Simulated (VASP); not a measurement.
Given:

```
GaS
1.0
   10.92906     0.00000     0.00000
   -5.46453     9.46484     0.00000
    0.00000     0.00000    17.41860
Ga S
36 36
Cartesian
  0.00000   2.10330   5.58656
  1.82151   1.05165  11.83205
  1.82151   1.05165  14.29586
  0.00000   2.10330   3.12275
 -1.82151   5.25825   5.58656
  0.00000   4.20659  11.83205
  0.00000   4.20659  14.29586
 -1.82151   5.25825   3.12275
 -3.64302   8.41319   5.58656
 -1.82151   7.36155  11.83205
 -1.82151   7.36155  14.29586
 -3.64302   8.41319   3.12275
  3.64302   2.10330   5.58656
  5.46453   1.05165  11.83205
  5.46453   1.05165  14.29586
  3.64302   2.10330   3.12275
  1.82150   5.25825   5.58656
  3.64303   4.20659  11.83205
  3.64303   4.20659  14.29586
  1.82150   5.25825   3.12275
 -0.00001   8.41319   5.58656
  1.82151   7.36155  11.83205
  1.82151   7.36155  14.29586
 -0.00001   8.41319   3.12275
  7.28604   2.10330   5.58656
  9.10755   1.05165  11.83205
  9.10755   1.05165  14.29586
  7.28604   2.10330   3.12275
  5.46453   5.25825   5.58656
  7.28604   4.20659  11.83205
  7.28604   4.20659  14.29586
  5.46453   5.25825   3.12275
  3.64302   8.41319   5.58656
  5.46453   7.36155  11.83205
  5.46453   7.36155  14.29586
  3.64302   8.41319   3.12275
  0.00000   2.10330  15.38262
  1.82151   1.05165   2.03598
  1.82151   1.05165   6.67332
  0.00000   2.10330  10.74528
 -1.82151   5.25825  15.38262
  0.00000   4.20659   2.03598
  0.00000   4.20659   6.67332
 -1.82151   5.25825  10.74528
 -3.64302   8.41319  15.38262
 -1.82151   7.36155   2.03598
 -1.82151   7.36155   6.67332
 -3.64302   8.41319  10.74528
  3.64302   2.10330  15.38262
  5.46453   1.05165   2.03598
  5.46453   1.05165   6.67332
  3.64302   2.10330  10.74528
  1.82150   5.25825  15.38262
  3.64303   4.20659   2.03598
  3.64303   4.20659   6.67332
  1.82150   5.25825  10.74528
 -0.00001   8.41319  15.38262
  1.82151   7.36155   2.03598
  1.82151   7.36155   6.67332
 -0.00001   8.41319  10.74528
  7.28604   2.10330  15.38262
  9.10755   1.05165   2.03598
  9.10755   1.05165   6.67332
  7.28604   2.10330  10.74528
  5.46453   5.25825  15.38262
  7.28604   4.20659   2.03598
  7.28604   4.20659   6.67332
  5.46453   5.25825  10.74528
  3.64302   8.41319  15.38262
  5.46453   7.36155   2.03598
  5.46453   7.36155   6.67332
  3.64302   8.41319  10.74528
```

Calculation: PBE GGA, VASP's PBE PAW potentials (set 64) (plane waves; VASP). Settings: PREC = Normal, LREAL = Auto, 400 eV cut-off, 1×1×1 Γ-centred mesh, Gaussian smearing of 0.050 eV, potentials Ga S.

The supercell is sampled at Γ alone, which is coarse: total energies, pressure and levels can be off, energies of defects by several tenths of an eV.

### Question
Give the stress tensor in GPa (positive for a compressed cell).

### Answer

```
1.87  0.00  0.00
0.00  1.87  0.00
0.00  0.00  0.07
```
The pressure is its mean diagonal, 1.27 GPa.

The cell is a supercell, built from a database entry that may be metastable or hypothetical.
